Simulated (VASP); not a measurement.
VASP runs on NiO share one base input (LDA (Ceperley-Alder, Perdew-Zunger) + U (Dudarev), plane waves, VASP's LDA PAW potentials (set 64)) and change the settings named in each case.

**INCAR**
```
SYSTEM = NiO
PREC = Accurate
ENCUT = 400
EDIFF = 1E-6
NELM = 100
ALGO = Normal
LREAL = .FALSE.
LASPH = .TRUE.
ISMEAR = 1
SIGMA = 0.136
LMAXMIX = 4
LWAVE = .FALSE.
LCHARG = .FALSE.
ISIF = 2
ISPIN = 2
LORBIT = 11
LDAU = .TRUE.
LDAUTYPE = 2
LDAUL = 2 -1
LDAUU = 6.2 0
LDAUJ = 0 0
```

### KPOINTS
```
Regular mesh
0
Gamma
  10 10 1
```

### POSCAR
```
NiO
44.5590
  0.0668249736   0.0000000000   0.0000000000
 -0.0668249736   0.0668249736   0.0000000000
  0.0000000000   0.0000000000   0.5000000000
Ni O
4 4
Direct
  0.0000000000   0.0000000000   0.4530220000
  0.0000000000   0.5000000000   0.3590740000
  0.0000000000   0.0000000000   0.6409260000
  0.0000000000   0.5000000000   0.5469740000
  0.0000000000   0.5000000000   0.4530220000
  0.0000000000   0.0000000000   0.3590740000
  0.0000000000   0.5000000000   0.6409260000
  0.0000000000   0.0000000000   0.5469740000
```

POTCAR, in this order: Ni O (LDA.64 set). Program: vasp_std. The base run starts from parallel moments of 2 μB on all four Ni and 0 on O. Other starts are given as the moments on the four Ni in POSCAR order, with 0 on O.

| change | E(σ→0) (eV/atom) | largest force (eV/Å) | gap on the mesh (eV) | moment (μB) | −TS (eV) |
|---|---|---|---|---|---|
| base run | -5.5857 | 0.961 | 1.46 | 8.00 | 0.0009 |
| ISPIN removed, LDAU removed, LDAUJ removed, LDAUL removed, LDAUTYPE removed, LDAUU removed, the spin start removed | -6.4409 | 1.094 | 0.00 | - | -0.0104 |
| Ni start 0.1 0.1 0.1 0.1 | -5.4680 | 0.980 | 0.84 | 4.00 | 0.0003 |
| Ni start 0.5 0.5 0.5 0.5 | -5.5857 | 0.961 | 1.46 | 8.00 | 0.0009 |
| Ni start 3 3 3 3 | -5.5857 | 0.961 | 1.46 | 8.00 | 0.0009 |
| Ni start 2 -2 -2 2 | -5.5953 | 0.980 | 1.58 | 0.00 | 0.0004 |
| Ni start 2 2 -2 -2 | -5.5971 | [?] | [?] | 0.00 | 0.0006 |
| Ni start 2 -2 -2 -2 | -5.5890 | 0.985 | 1.53 | -4.00 | 0.0006 |
| Ni start 2 -2 2 2 | -5.5908 | 0.999 | 1.57 | 4.00 | 0.0006 |

Task: Fill in the missing entries.

Result: 
- Ni start 2 2 -2 -2, largest force (eV/Å): 0.947
- Ni start 2 2 -2 -2, gap on the mesh (eV): 1.65

Energies of different potentials or functionals have different zeros.  The cell holds a wide vacuum, so values per volume refer to the whole cell. The run has a spin-polarised start.

Left out are runs that ran out of time, are held back, or changed the cell or the kind of run, fixed moments of cells without a moment, rows past the twelfth, gaps on odd meshes, pressures of charged cells and columns that move by less than the noise.

The cell is a sheet or thin cut with vacuum, built from a database entry that may be metastable or hypothetical.
